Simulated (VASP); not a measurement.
Computed with PBEsol GGA, VASP's PBE PAW potentials (set 64) (plane waves; VASP 6.6.1).

The input files of a VASP run:

INCAR:
```
SYSTEM  =  Te2W
PREC  =  Accurate; ENCUT  =  400; LREAL  =  .FALSE.
LASPH  =  .TRUE.
EDIFF  =  1E-8; NELM  =  100; ALGO  =  Normal
LMAXMIX  =  6
ISMEAR  =  0; SIGMA  =  0.01
GGA  =  PS
IBRION  =  8; NSW  =  1
LWAVE  =  .FALSE.; LCHARG  =  .FALSE.
LEPSILON  =  .TRUE.
```

**POSCAR**
```
Te2W
1.0
  3.4957068593   0.0000000000   0.0000000000
 -1.7478534296   3.0273711551   0.0000000000
  0.0000000000   0.0000000000  14.0498092149
Te W
4 2
direct
  0.3333330000   0.6666670000   0.8793118548
  0.6666670000   0.3333330000   0.1206881452
  0.6666670000   0.3333330000   0.3793118548
  0.3333330000   0.6666670000   0.6206881452
  0.3333330000   0.6666670000   0.2500000000
  0.6666670000   0.3333330000   0.7500000000
```

KPOINTS:
```
Regular mesh
0
G
 9 9 2
0 0 0
```

POTCAR, in this order: Te W_sv (PBE.64 set). Program: vasp_std.

Output

### OUTCAR
```


 HEAD OF MICROSCOPIC STATIC DIELECTRIC TENSOR (INDEPENDENT PARTICLE, excluding Hartree and local field effects)
 ------------------------------------------------------
          19.850861     0.000000     0.000000
           0.000000    19.850864    -0.000000
          -0.000000     0.000000    13.817534
 ------------------------------------------------------

 MACROSCOPIC STATIC DIELECTRIC TENSOR (including local field effects in DFT)
 ------------------------------------------------------
          19.045150     0.000000    -0.000000
           0.000000    19.045152     0.000000
           0.000000    -0.000000    10.490261
 ------------------------------------------------------

 PIEZOELECTRIC TENSOR (including local field effects)  for field in x, y, z        (e  Angst)
          XX          YY          ZZ          XY          YZ          ZX
  --------------------------------------------------------------------------------
  x     0.00000     0.00000     0.00000     0.00000     0.00000     0.00000
  y     0.00000     0.00000     0.00000     0.00000     0.00000     0.00000
  z     0.00000     0.00000     0.00000     0.00000     0.00000     0.00000

 PIEZOELECTRIC TENSOR (including local field effects)  for field in x, y, z        (C/m^2)
          XX          YY          ZZ          XY          YZ          ZX
  --------------------------------------------------------------------------------
  x     0.00000     0.00000     0.00000     0.00000     0.00000     0.00000
  y     0.00000     0.00000     0.00000     0.00000     0.00000     0.00000
  z     0.00000     0.00000     0.00000     0.00000     0.00000     0.00000

 BORN EFFECTIVE CHARGES (including local field effects) (in |e|, cummulative output)
 ---------------------------------------------------------------------------------
 ion    1
    1     1.36272     0.00000     0.00000
    2     0.00000     1.36272    -0.00000
    3    -0.00000     0.00000     0.71724
 ion    2
    1     1.36272     0.00000     0.00000
    2     0.00000     1.36272    -0.00000
    3    -0.00000     0.00000     0.71724
 ion    3
    1     1.36272     0.00000     0.00000
    2     0.00000     1.36272    -0.00000
    3     0.00000    -0.00000     0.71724
 ion    4
    1     1.36272     0.00000     0.00000
    2     0.00000     1.36272    -0.00000
    3    -0.00000    -0.00000     0.71724
 ion    5
    1    -2.72544    -0.00000     0.00000
    2    -0.00000    -2.72544     0.00000
    3     0.00000     0.00000    -1.43448
 ion    6
    1    -2.72544    -0.00000     0.00000
    2    -0.00000    -2.72544     0.00000
    3     0.00000     0.00000    -1.43448

   1 f  =    7.324136 THz    46.018905 2PiTHz  244.306884 cm-1    30.290180 meV

   2 f  =    7.238043 THz    45.477962 2PiTHz  241.435111 cm-1    29.934125 meV

   3 f  =    5.878501 THz    36.935713 2PiTHz  196.085698 cm-1    24.311517 meV

   4 f  =    5.878501 THz    36.935711 2PiTHz  196.085684 cm-1    24.311515 meV

   5 f  =    5.875883 THz    36.919262 2PiTHz  195.998363 cm-1    24.300689 meV

   6 f  =    5.875883 THz    36.919260 2PiTHz  195.998349 cm-1    24.300687 meV

   7 f  =    5.382225 THz    33.817518 2PiTHz  179.531707 cm-1    22.259085 meV

   8 f  =    5.321693 THz    33.437181 2PiTHz  177.512560 cm-1    22.008743 meV

   9 f  =    3.690036 THz    23.185178 2PiTHz  123.086340 cm-1    15.260754 meV

  10 f  =    3.690035 THz    23.185176 2PiTHz  123.086332 cm-1    15.260753 meV

  11 f  =    3.627760 THz    22.793885 2PiTHz  121.009032 cm-1    15.003201 meV

  12 f  =    3.627759 THz    22.793884 2PiTHz  121.009023 cm-1    15.003200 meV

  13 f  =    0.881101 THz     5.536122 2PiTHz   29.390372 cm-1     3.643940 meV

  14 f  =    0.697500 THz     4.382523 2PiTHz   23.266104 cm-1     2.884628 meV

  15 f  =    0.697500 THz     4.382523 2PiTHz   23.266102 cm-1     2.884628 meV

  16 f/i=    0.001003 THz     0.006304 2PiTHz    0.033467 cm-1     0.004149 meV

  17 f/i=    0.001100 THz     0.006911 2PiTHz    0.036687 cm-1     0.004549 meV

  18 f/i=    0.001100 THz     0.006911 2PiTHz    0.036687 cm-1     0.004549 meV

 MACROSCOPIC STATIC DIELECTRIC TENSOR IONIC CONTRIBUTION
 ------------------------------------------------------
           1.196638     0.000000     0.000000
           0.000000     1.196638     0.000000
           0.000000     0.000000     0.218637
 ------------------------------------------------------

 ELASTIC MODULI CONTR FROM IONIC RELAXATION (kBar)
 Direction    XX          YY          ZZ          XY          YZ          ZX
 --------------------------------------------------------------------------------
 XX        -384.2914   -232.0901   -760.6031     -0.0000      0.0000      0.0000
 YY        -232.0901   -384.2915   -760.6033     -0.0000     -0.0000      0.0000
 ZZ        -760.6031   -760.6033  -1877.1401     -0.0000     -0.0000      0.0000
 XY          -0.0000     -0.0000     -0.0000    -76.1007     -0.0000      0.0000
 YZ           0.0000     -0.0000     -0.0000     -0.0000   -866.4702     -0.0000
 ZX           0.0000      0.0000      0.0000     -0.0000     -0.0000   -693.9852
 --------------------------------------------------------------------------------
...
```
(Selected blocks of OUTCAR.)

The dielectric response may not be converged in the k-mesh; for small gaps it tends to come out too large. Without a dispersion term in the relaxation, distances and binding between the weakly bound layers, chains or molecules are unreliable, and so is what depends on them.

The structure comes from a computed database's Te2W entry (P6_3/mmc); how it stands against other phases isn't given here. It was relaxed first, which changed the volume by -9 %.
